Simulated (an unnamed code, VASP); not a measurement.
**Lu (Lu strained to the junction's net) in two plane-wave programs**

Wanted: the spread between two codes on one cell, functional and k mesh. The structure shown is the end of the unnamed-code relaxation below.

Method: plane waves, with VASP 6.6.1 beside it; single point at PBE, in the unnamed code.

## Step 1: Set-up

The structure is hexagonal, space group P6_3/mmc (No. 194). Conventional cell: a = 3.520 Å, b = 3.520 Å, c = 5.470 Å, α = 90.00°, β = 90.00°, γ = 120.00°. Lu has 12 Lu at 3.41 to 3.52 Å nearest.

## Step 2: unnamed code: relaxation, PBE

The unnamed code runs on its default PAW (the set named soft_2) files.

This run makes the geometry at which the two programs are then compared.

File input.yaml:

```yaml
crystal:
  lattice:
    - [3.52, 0.0, 0.0]
    - [-1.76, 3.0484094213, 0.0]
    - [0.0, 0.0, 5.47]
  atoms:
    - { symbol: Lu, position: [0.0, 0.0, 0.0] }
    - { symbol: Lu, position: [0.3333333333, 0.6666666667, 0.5] }
kpoints:
  mp_grid: { grid: [12, 12, 6] }
scf:
  occupations: { method: fermi_dirac, width: 0.1 }
  max_iter: 150
hamiltonian:
  xc: pbe
relax:
  f_tol: 0.01
  max_steps: 40
  cell: { fix: [a, b, angles] }
```

Started as:

```sh
dft run input.yaml --threads 4 --pin off --max-ram 10240MiB --backend cpu --events-out ev --progress --plain --runs-dir out
```

Numbers of over 12 decimals in the logs are rounded to 6 here.

The log of the run:

```text
band count auto-derived: 31 (N_el = 50.0; filled up to band 25; 30 by the electrons, moments and atoms)
Engine: dft, aarch64-unknown-linux-gnu
Pseudopotentials: kind: paw
Pseudopotential: Lu, paw, valence charge 25, recommended cutoff 420 eV (normal), Lu.paw
Functional definition: PBE
  parameter kappa = 0.804
  parameter beta = 0.066725
  exchange = pbe_x(kappa = kappa, mu = beta*pi^2/3)
  correlation = pbe_c(beta = beta)
Crystal: 2 atoms, lattice volume = 58.695 Å³
Basis set: ecut = 420 eV, 1105 PW (Γ), exchange–correlation on 48×48×80 points (8 copies of the dense FFT grid, shifted against one another)
Bands: 31, of which v1, the nominal top of the filled ones, is band 25 counted from 1 (24 counted from 0)
Symmetry: 24 space group operations
Space group: P63/mmc (ITA 194), of the structure as read, at distance tolerance 3.9e-5 Å
k-points: 76 of 864
Non-local potential: Lu, projectors of the file, l = 0: 3, l = 1: 2, l = 2: 2, l = 3: 3
PAW form: soft (Blöchl's): semilocal exchange-correlation on the pseudo side does not see the compensation charge
PAW one-centre angular grid: Lu, 590 points (default); XC on 64 Gauss nodes
Initial density: superposition of atomic densities (neutral atoms: chi_scale 0, normalization atom), corrected by the library's trained network
Initial wavefunctions: pseudopotential atomic-orbital guess
Functional: x = pbe(κ = 0.804, μ = 0.219515), c = pbe(β = 0.066725)
SCF iter   1: F=—  HF=-29464.913056 eV  |F-HF|=—  |Δ(HF+E_count)|=         —  Δρ=1.85e-3  dr2=1.29e-3  ethr=1.77e-3  ⟨swp⟩=5.2  Hψ=9981  notcnv=0
preconditioner: auto → Kerker (q_TF=auto, 2.656 Å⁻¹)  [metal: Δε(μ)=0.008 eV  Ē_g=12.678 eV  σ=0.100 eV  W_gap=0.02  n_scr=22 (ndim 8)  ℏωp=32.9 eV  f_vac=0.000  D(μ)=3.35/eV (n_scr^D=34)]
SCF iter   2: F=—  HF=-29464.907417 eV  |F-HF|=—  |Δ(HF+E_count)|=   5.64e-3  Δρ=1.93e-3  dr2=1.71e-3  ethr=2.57e-6  ⟨swp⟩=3.6  Hψ=7208  notcnv=0
SCF iter   3: F=—  HF=-29464.905458 eV  |F-HF|=—  |Δ(HF+E_count)|=   1.96e-3  Δρ=9.54e-4  dr2=4.62e-4  ethr=2.57e-6  ⟨swp⟩=3.2  Hψ=5415  notcnv=0
SCF iter   4: F=—  HF=-29464.905355 eV  |F-HF|=—  |Δ(HF+E_count)|=   1.03e-4  Δρ=3.94e-4  dr2=8.25e-5  ethr=9.23e-7  ⟨swp⟩=2.1  Hψ=4484  notcnv=0
SCF iter   5: F=—  HF=-29464.905359 eV  |F-HF|=—  |Δ(HF+E_count)|=   4.17e-6  Δρ=7.58e-5  dr2=2.93e-6  ethr=1.65e-7  ⟨swp⟩=2.0  Hψ=3926  notcnv=0
SCF iter   6: F=—  HF=-29464.905360 eV  |F-HF|=—  |Δ(HF+E_count)|=   1.62e-6  Δρ=1.42e-5  dr2=7.09e-8  ethr=2.00e-10  ⟨swp⟩=6.0  Hψ=16400  notcnv=0
SCF iter   7: F=—  HF=-29464.905360 eV  |F-HF|=—  |Δ(HF+E_count)|=   8.95e-7  Δρ=5.18e-6  dr2=7.47e-9  ethr=1.42e-10  ⟨swp⟩=6.7  Hψ=12466  notcnv=0
SCF iter   8: F=—  HF=-29464.905359 eV  |F-HF|=—  |Δ(HF+E_count)|=   2.34e-7  Δρ=3.53e-6  dr2=1.97e-9  ethr=1.49e-11  ⟨swp⟩=6.0  Hψ=11305  notcnv=0
SCF iter   9: F=-29464.905359 eV  HF=-29464.905359 eV  |F-HF|=1.71e-9  |Δ(HF+E_count)|=   3.44e-8  Δρ=4.49e-7  dr2=4.78e-11  ethr=3.94e-12  ⟨swp⟩=5.8  Hψ=10708  notcnv=0
SCF 1 converged in 9 iterations: F = -29464.905359 eV  dr2 = 4.78e-11
  greatest PAW one-centre occupation: 0.998 electrons in one spin orbital (limit 2), on the Lu atom at site 1 (counted from 0), in its partial waves of l = 0
relax step   1: F+E_penalty+E_count = -29464.90535924 eV  Δ(F+E_penalty+E_count) = +0.000e0 eV  max|allowed force component| = 1.388e-17 eV/Å  Δτ_max = 0.0000 Å  P = -0.269 GPa  Ω = 58.695 Å³  fix = [a, b, alpha, beta, gamma]  reactions: a -0.422, b -0.422 GPa  (9 SCF iters, dr2 threshold 1.00e-7 eV, accepted)
Initial density: handed on by an earlier stage of this run
Initial wavefunctions: pseudopotential atomic-orbital guess (no wavefunctions were taken with the density)
iter 1 solved again at ethr=4.04e-8 eV; its pass at ethr=3.10e-3 eV (dr2=2.02e-5 eV) is discarded
SCF iter   1: F=—  HF=-29464.905358 eV  |F-HF|=—  |Δ(HF+E_count)|=         —  Δρ=9.29e-7  dr2=8.66e-11  ethr=4.04e-8  ⟨swp⟩=6.4  Hψ=22016  notcnv=0
eigensolver tolerance schedule: the retry pair's looser diagonalisation over-reported the residual by 233305.19 of it (diagonalisation noise at an unbounded share of the residual, at the tolerance the schedule requests for it); recorded, not acted on — ethr = c·dr2/N_el stays at c = 1.0e-1
preconditioner: auto → Kerker (q_TF=auto, 2.656 Å⁻¹)  [metal: Δε(μ)=0.007 eV  Ē_g=12.707 eV  σ=0.100 eV  W_gap=0.02  n_scr=22 (ndim 8)  ℏωp=32.9 eV  f_vac=0.000  D(μ)=3.35/eV (n_scr^D=34)]
SCF iter   2: F=—  HF=-29464.905359 eV  |F-HF|=—  |Δ(HF+E_count)|=   1.66e-6  Δρ=1.22e-6  dr2=5.98e-10  ethr=1.00e-12  ⟨swp⟩=5.3  Hψ=9690  notcnv=0
SCF iter   3: F=—  HF=-29464.905359 eV  |F-HF|=—  |Δ(HF+E_count)|=  5.68e-10  Δρ=4.62e-7  dr2=8.23e-11  ethr=1.00e-12  ⟨swp⟩=3.3  Hψ=5467  notcnv=0
SCF iter   4: F=-29464.905359 eV  HF=-29464.905359 eV  |F-HF|=3.64e-12  |Δ(HF+E_count)|=  2.18e-11  Δρ=1.20e-7  dr2=8.79e-12  ethr=1.00e-12  ⟨swp⟩=7.6  Hψ=16773  notcnv=0
SCF 2 converged in 4 iterations: F = -29464.905359 eV  dr2 = 8.79e-12
relax step   2: F+E_penalty+E_count = -29464.90535924 eV  Δ(F+E_penalty+E_count) = -1.142e-9 eV  max|allowed force component| = 1.388e-17 eV/Å  Δτ_max = 0.0000 Å  P = -0.269 GPa  Ω = 58.695 Å³  fix = [a, b, alpha, beta, gamma]  reactions: a -0.422, b -0.422 GPa  stress off target by 3.58e-2 GPa on what of the cell is left free  SCF on the basis re-selected at this cell (its energy is not comparable with the rows above)  (4 SCF iters)
basis re-selected at this cell: Δ(F+E_penalty+E_count) = -1.142e-9 eV, ΔP = -0.000 GPa vs the last step (what re-selecting the basis moved, of the pressure what is left beyond the Pulay correction that the steps carried, after the strain that the cell walked since its last selection, with what the two solves' SCF thresholds leave and, on support functions, any second-order correction that the steps lacked; it is no m [...]
SCF converged after 4 iterations
Free energy (F): -29464.905359 eV
Harris-Foulkes:  -29464.905359 eV  (|F-HF|=3.64e-12)
Internal energy: -29464.797354 eV  (E = F + TS)
E sigma→0 (E₀):  -29464.851357 eV
Entropy (-TS):   -0.108005 eV (-54.003 meV/atom)
Fermi energy:    13.590633 eV
--- Per-component energies (eV) ---
  E_band       = -14.282474
  E_kinetic    = 835.315503
  E_local      = -13498.852987  (includes V_loc(G=0)·N_el)
  E_nonlocal   = 1153.225998
  E_hartree    = 5653.309344
  E_xc         = -435.305364
  E_vxc        = -515.137793  (∫ρ·V_xc dr)
  E_paw        = -14748.609880  (= ΣΔE_a)
  E_vpaw       = 704.547736  (= ΣTr[D̂ρ^β])
  E_aug_tail   = 0.000068  (compensation charges beyond the density's cutoff)
  E_ewald      = -8423.880037
  E_smearing   = -0.108005  (= −TS)
  E_closure    = -0.000000  (closes the sum)
  Σ components = -29464.905359   (vs F -29464.905359, Δ=0.00e0)
--- Forces (eV/Å), atoms counted from 1 ---
  atom   1  Lu     0.00000000    -0.00000000     0.00000000
  atom   2  Lu     0.00000000     0.00000000     0.00000000
  max |Σ_I F_I| component: 9.25e-18 eV/Å
--- Stress (GPa, compression-positive) ---
       -0.421980       0.000000       0.000000
       -0.000000      -0.421980       0.000000
        0.000000       0.000000       0.035840
  P = ⅓ Tr σ = -0.2694 GPa (-2.694 kbar)
--- Relaxed structure (1 steps of the walk, 1 accepted, 1 SCFs on fresh bases) ---
  F+E_penalty+E_count = -29464.90535924 eV   max|allowed force component| = 1.388e-17 eV/Å   (the final SCF, on the basis selected at the relaxed cell)
  cell:  # Å, volume = 58.6953 Å³
    - [3.520000, 0.0, 0.0]
    - [-1.760000, 3.048409, 0.0]
    - [0.0, 0.0, 5.47]
  atoms:
    - { symbol: Lu, position: [9.25185853962003e-18, -5.08852219630634e-17, 0.0] }
    - { symbol: Lu, position: [0.333333, 0.666667, 0.500000] }
```

The job ended after 4.3 s (4 threads of Arm Neoverse V2, shared host; peak memory 0.42 GiB).

Reading the cycles: dr2 is the Hartree energy of the density residual (eV), the measure of convergence; HF is the Harris–Foulkes estimate of the energy, which meets the free energy F at convergence.

## Step 3: VASP: single point, PBE

The same cell, functional, mesh and smearing now go to VASP, with its own data sets and cutoff.

Lines of VASP's logs that name or quote its potential files are left out.

File INCAR:

```
SYSTEM = Lu
PREC = Accurate
ENCUT = 400
EDIFF = 1E-06
NELM = 100
ISMEAR = -1
SIGMA = 0.1
LREAL = .FALSE.
ALGO = Normal
GGA = PE
NBANDS = 15
LORBIT = 11
LWAVE = .FALSE.
LCHARG = .FALSE.
KPAR = 4
ISIF = 2
```

File POSCAR:

```
Lu
1.0
    3.5200000000      0.0000000000      0.0000000000
   -1.7600000000      3.0484094213      0.0000000000
    0.0000000000      0.0000000000      5.4700000000
Lu
2
Direct
    0.0000000000      0.0000000000      0.0000000000
    0.3333333333      0.6666666667      0.5000000000
```

File KPOINTS:

```
Automatic mesh
0
Gamma
12 12 6
0 0 0
```

The projector-augmented-wave data sets are Lu_3 (PBE family, release 64).

Started as:

```sh
mpirun -np 4 vasp_std
```

The log of the run:

```text
[banner, memory and clock lines left out]
running    4 mpi-ranks, on    1 nodes
 distrk:  each k-point on    1 cores,    4 groups
 distr:  one band on    1 cores,    1 groups

 POSCAR found type information on POSCAR Lu
 POSCAR found :  1 types and       2 ions
 LDA part: xc-table for (Slater+PW92), standard interpolation
 POSCAR, INCAR and KPOINTS ok, starting setup
 FFT: planning ... GRIDC
 FFT: planning ... GRID_SOFT
 FFT: planning ... GRID
 WAVECAR not read
 entering main loop
       N       E                     dE             d eps       ncg     rms          rms(c)
DAV:   1     0.405163483885E+02    0.40516E+02   -0.78237E+03  4301   0.115E+03
DAV:   2    -0.725364206988E+01   -0.47770E+02   -0.46134E+02  3979   0.620E+02
DAV:   3    -0.888612448360E+01   -0.16325E+01   -0.16177E+01  2998   0.545E+01
DAV:   4    -0.896548471652E+01   -0.79360E-01   -0.78182E-01  4055   0.806E+00
DAV:   5    -0.896757549466E+01   -0.20908E-02   -0.20904E-02  3054   0.271E+00    0.254E+01
DAV:   6    -0.895596100557E+01    0.11614E-01   -0.33704E-02  3944   0.370E+00    0.151E+01
DAV:   7    -0.896319349436E+01   -0.72325E-02   -0.63674E-02  3893   0.490E+00    0.367E-01
DAV:   8    -0.896305043488E+01    0.14306E-03   -0.42696E-03  3891   0.728E-01    0.974E-02
DAV:   9    -0.896305859001E+01   -0.81551E-05   -0.20262E-04  3674   0.187E-01    0.269E-02
DAV:  10    -0.896305401197E+01    0.45780E-05   -0.20792E-05  3791   0.610E-02    0.276E-02
DAV:  11    -0.896305439115E+01   -0.37918E-06   -0.66500E-07  2050   0.145E-02
   1 F= -.89630544E+01 E0= -.89088041E+01  d E =-.108501E+00
```

Hardware: 4 MPI ranks of Intel Xeon Platinum 8559C (Emerald Rapids), shared host.

OUTCAR, selected parts (step 3):

```text
ion  position               nearest neighbor table
   1  0.000  0.000  0.000-   2 3.41   2 3.41   2 3.41   2 3.41   2 3.41   2 3.41
   2  0.333  0.667  0.500-   1 3.41   1 3.41   1 3.41   1 3.41   1 3.41   1 3.41

  LATTYP: Found a hexagonal cell.
 ALAT       =     3.5200000000
 C/A-ratio  =     1.5539772727

 Subroutine GETGRP returns: Found 24 space group operations
 (whereof 12 operations were pure point group operations)

The static configuration has the point symmetry D_3h.
 The point group associated with its full space group is D_6h.

 Found     76 irreducible k-points:

   k-points           NKPTS =     76   k-points in BZ     NKDIM =     76   number of bands    NBANDS=     15

   dimension x,y,z NGX =    24 NGY =   24 NGZ =   36
   dimension x,y,z NGXF=    48 NGYF=   48 NGZF=   72

   ENCUT  =  400.0 eV  29.40 Ry    5.42 a.u.   5.74  5.74  8.92*2*pi/ulx,y,z

   NELECT =      18.0000    total number of electrons

 k-points in reciprocal lattice and weights: Automatic mesh
   0.00000000  0.00000000  0.00000000       0.001
   0.08333333  0.00000000  0.00000000       0.007
   0.16666667  0.00000000  0.00000000       0.007
   0.25000000  0.00000000  0.00000000       0.007
   0.33333333  0.00000000  0.00000000       0.007
   0.41666667  0.00000000  0.00000000       0.007
   0.50000000  0.00000000  0.00000000       0.003
   0.08333333  0.08333333  0.00000000       0.007
   0.16666667  0.08333333  0.00000000       0.014
[...]
0.33333333  0.25000000  0.50000000       0.014
   0.33333333  0.33333333  0.50000000       0.002

 average (electrostatic) potential at core
       1 -32.7017       2 -32.7017

 E-fermi :   2.7878

 k-point     1 :       0.0000    0.0000    0.0000
  band No.  band energies     occupation
    ...
      4     -23.7466      2.00000
      5     -23.7466      2.00000
      6     -23.7141      2.00000
      7      -3.2376      2.00000
      8       0.4200      2.00000
      9       3.4972      0.00166
     10       4.9813      0.00000
     11       4.9813      0.00000
     12       5.4564      0.00000
     13       5.7292      0.00000
    ...

 k-point     2 :       0.0833    0.0000    0.0000
  band No.  band energies     occupation
    ...
      4     -23.7691      2.00000
      5     -23.7494      2.00000
      6     -23.7196      2.00000
      7      -3.0736      2.00000
      8       0.5853      2.00000
      9       3.3739      0.00568
     10       4.5617      0.00000
     11       5.1360      0.00000
     12       5.4992      0.00000
     13       5.7637      0.00000
    ...

 k-point     3 :       0.1667    0.0000    0.0000
  band No.  band energies     occupation
    ...
      4     -23.8292      2.00000
      5     -23.7573      2.00000
      6     -23.7362      2.00000
      7      -2.5990      2.00000
      8       1.0400      2.00000
      9       3.0583      0.12530
     10       3.8959      0.00003
     11       4.9968      0.00000
     12       5.4953      0.00000
     13       5.5933      0.00000
    ...

  Total        0.0417055      0.0417055      0.1932547      0.0000000      0.0000000      0.0000000
  in kB        1.1384145      1.1384145      5.2751817      0.0000000      0.0000000      0.0000000
  external PRESSURE =       2.5173369 kB  Pullay stress =       0.0000000 kB

  energy-cutoff  :      400.00
  volume of cell :       58.70
      direct lattice vectors                 reciprocal lattice vectors
     3.520000000  0.000000000  0.000000000     0.284090909  0.164019963  0.000000000
    -1.760000000  3.048409421  0.000000000     0.000000000  0.328039926  0.000000000
     0.000000000  0.000000000  5.470000000     0.000000000  0.000000000  0.182815356

 POSITION                                       TOTAL-FORCE (eV/Angst)
 -----------------------------------------------------------------------------------
      0.00000      0.00000      0.00000        -0.000000      0.000000      0.000000
     -0.00000      2.03227      2.73500         0.000000     -0.000000      0.000000
 -----------------------------------------------------------------------------------
    total drift:                                0.000000     -0.000000     -0.000000

  FREE ENERGIE OF THE ION-ELECTRON SYSTEM (eV)
  ---------------------------------------------------
  free  energy   TOTEN  =        -8.9630543911 eV

  energy  without entropy=       -8.8545537517  energy(sigma->0) =       -8.90880407

 total charge
# of ion       s       p       d       tot
------------------------------------------
    1        0.498   6.425   0.908   7.831
    2        0.498   6.425   0.908   7.831
--------------------------------------------------
tot          0.996  12.851   1.815  15.662

[... 3 further parts left out ...]
```

The data set Lu_3 holds the 4f electrons frozen in the core, so no f bands or f moments appear.

## Step 4: Side by side

Known differences besides the PAW data sets themselves: the data sets hold 50 valence electrons in the unnamed code (default PAW (the set named soft_2) files) and 18 in VASP; the cutoff is 420 eV in the unnamed code and 400 eV in VASP; VASP leaves aspherical gradient terms in its spheres out (LASPH is not set), the unnamed code keeps them; the unnamed code's pressure holds a Pulay correction, VASP's none. Total energies have different zeros and are not compared.

Both answers:

```csv
quantity,unnamed code,VASP,difference
pressure (GPa),-0.27,0.25,-0.52
```

## Step 5: Further runs

How far does this hang on the set-up? Further runs change one program's set-up at a time, as the table lists.

```csv
run,difference in pressure (GPa)
as above,-0.52
VASP with the data sets Lu and a cutoff of 520 eV,-0.36
```

## Step 6: What came out

| Quantity | Value |
| --- | --- |
| difference in pressure (single point, PBE) | -0.52 GPa |

The difference in pressure is -0.52 GPa (single point, PBE), within the 1 GPa picked in this series as the mark of a large difference. For single point, PBE: VASP with the data sets Lu and a cutoff of 520 eV cuts the difference in pressure from -0.52 to -0.36 GPa; whether that points to the cause isn't shown. Differences of this kind measure data sets and numerical settings, not the functional's error against experiment.

[Lines on the potential files, build, host, timing and source positions are cut from VASP's logs without a mark.]

[Logs are printed without paths, hosts, clocks, repeated set-up lines and the standing remarks that a program may print on its own settings, such as how far it seeks lower states.]

[Hosts, paths, dates, database ids (printed as entryN), source tags and the programs' standing remarks are cut or masked in the printed files.]
